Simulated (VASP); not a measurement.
Given:

```
CELL_PARAMETERS angstrom
      1.58022    -4.42392     0.00000
      1.58022     4.42392     0.00000
      0.00000     0.00000     3.18289
ATOMIC_POSITIONS crystal
  P  0.12311 0.87689 0.00007
  P  0.37689 0.62311 0.50007
  P  0.62311 0.37689 0.49993
  P  0.87689 0.12311 0.99993
```

Calculation: LDA (Ceperley-Alder, Perdew-Zunger), VASP's LDA PAW potentials (set 64) (plane waves; VASP). Settings: 500 eV cut-off, 10×10×10 Γ-centred mesh, first-order Methfessel-Paxton smearing of 0.10 eV, potentials P.

The ions, cell shape and volume at an external pressure of 45.0 GPa are relaxed. Give the cell that the relaxation ends in.

```
CELL_PARAMETERS angstrom
      1.57553    -4.43804     0.00000
      1.57553     4.43804     0.00000
      0.00000     0.00000     3.19101
ATOMIC_POSITIONS crystal
  P  0.12265 0.87735 0.99999
  P  0.37735 0.62265 0.49999
  P  0.62265 0.37735 0.50001
  P  0.87735 0.12265 0.00001
```
Space group Fmmm (69), at a tolerance of 0.03 Å.

How do energy and volume change from the first to the last step?

The energy (σ→0) changes by -8.9 meV/atom and the volume by +0.3 %, in 8 ionic steps.

```json
[
 {"step": "1", "E(σ→0) (eV)": "-22.0129", "max force (eV/Å)": "0.028", "pressure (GPa)": "45.38", "volume (Å³)": "44.50"},
 {"step": "2", "E(σ→0) (eV)": "-22.0603", "max force (eV/Å)": "0.050", "pressure (GPa)": "44.43", "volume (Å³)": "44.67"},
 {"step": "3", "E(σ→0) (eV)": "-22.0427", "max force (eV/Å)": "0.042", "pressure (GPa)": "44.77", "volume (Å³)": "44.61"},
 {"step": "4", "E(σ→0) (eV)": "-22.0367", "max force (eV/Å)": "0.007", "pressure (GPa)": "45.11", "volume (Å³)": "44.58"},
 {"step": "5", "E(σ→0) (eV)": "-22.0372", "max force (eV/Å)": "0.002", "pressure (GPa)": "45.08", "volume (Å³)": "44.59"},
 {"step": "6", "E(σ→0) (eV)": "-22.0446", "max force (eV/Å)": "0.016", "pressure (GPa)": "44.95", "volume (Å³)": "44.61"},
 {"step": "7", "E(σ→0) (eV)": "-22.0481", "max force (eV/Å)": "0.023", "pressure (GPa)": "44.91", "volume (Å³)": "44.62"},
 {"step": "8", "E(σ→0) (eV)": "-22.0483", "max force (eV/Å)": "0.018", "pressure (GPa)": "44.88", "volume (Å³)": "44.62"}
]
```

The cell derives from black phosphorus, but at 45 GPa its puckered layers have flattened into square double layers (Fmmm), so it is no longer the black structure. It is a hypothetical phase: real phosphorus is simple cubic at this pressure. Symmetry was kept, so distortions that lower it aren't found.
